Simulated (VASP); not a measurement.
SmSi4:

```
Sm Si
1.0
    -3.07313    3.07313    2.62523
     3.07313   -3.07313    2.62523
     3.07313    3.07313   -2.62523
Sm Si
1 4
Direct
  0.50000 0.50000 0.00000
  0.50000 0.82779 0.32779
  0.50000 0.17221 0.67221
  0.82779 0.50000 0.32779
  0.17221 0.50000 0.67221
```

The cell was built from a structure type or drawn by symmetry, and may not be a known phase.

```yaml
Program: VASP 6.6.1
Task: relaxation of cell and atoms
Functional: PBE
Potentials_or_basis: VASP PAW PBE potentials, release 64 (Sm_3, Si), 4f in core
Cutoff: 500 eV
k_mesh: 4 × 4 × 4
Occupations: gaussian, width 0.1 eV
Spin: no spin polarisation
```

At the start: pressure 53.6 GPa; volume 19.83 Å³/atom.

**Question.** Where does the relaxation end?

**Answer.** Over 19 steps the energy falls by 2965.9 meV/atom and the volume is 28.72 Å³/atom (+44.8 %); space group I4/mmm (No. 139, to 0.1 Å) before and after.

Step by step:
```csv
step,energy change (eV),largest force (eV/Å),pressure (GPa),volume (Å³)
1,0.0000,8.0264,53.62,99.17
2,-11.2633,5.4305,-1.02,214.93
3,-13.4086,4.4578,4.82,156.72
4,-13.2165,4.8971,2.41,167.28
5,-13.3559,4.6966,3.69,161.05
6,-12.9536,1.9550,-7.99,190.02
7,-14.1826,0.2336,-4.09,172.20
8,-14.1905,0.4348,-3.69,171.32
9,-14.1916,0.5624,-3.45,170.79
10,-14.5501,0.1917,-2.28,157.70
11,-14.6946,0.2473,-0.66,148.23
12,-14.7126,0.4464,0.24,143.90
13,-14.7959,0.2397,0.71,141.40
14,-14.8120,0.0474,1.31,139.42
15,-14.8131,0.0889,1.18,139.81
16,-14.8272,0.1612,-0.33,144.20
17,-14.8280,0.1473,-0.06,143.35
18,-14.8291,0.0905,0.07,143.73
19,-14.8296,0.0035,0.02,143.60
```

Final structure:
```
Sm Si
1.0
    -4.03412    4.03412    2.20590
     4.03412   -4.03412    2.20590
     4.03412    4.03412   -2.20590
Sm Si
1 4
Cartesian
  0.0000 0.0000 2.2059
  2.9131 0.0000 2.2059
  1.1210 4.0341 0.0000
  0.0000 2.9131 2.2059
  4.0341 1.1210 0.0000
```

Caveat: the k points lie up to 0.41 Å⁻¹ apart in the final cell, too coarse for converged energies and pressures of a metal; the electronic state changed during the relaxation; the volume moved by over 15 % at a fixed basis, so the end points are rough.

Timing: the PBE cell relaxation behind this (5 atoms in its input) took 3.6 min of wall time on one MPI rank of Intel Xeon 6975P-C (Granite Rapids). Command: `mpirun -np 1 vasp_std > vasp.out`. The host was shared with other jobs.
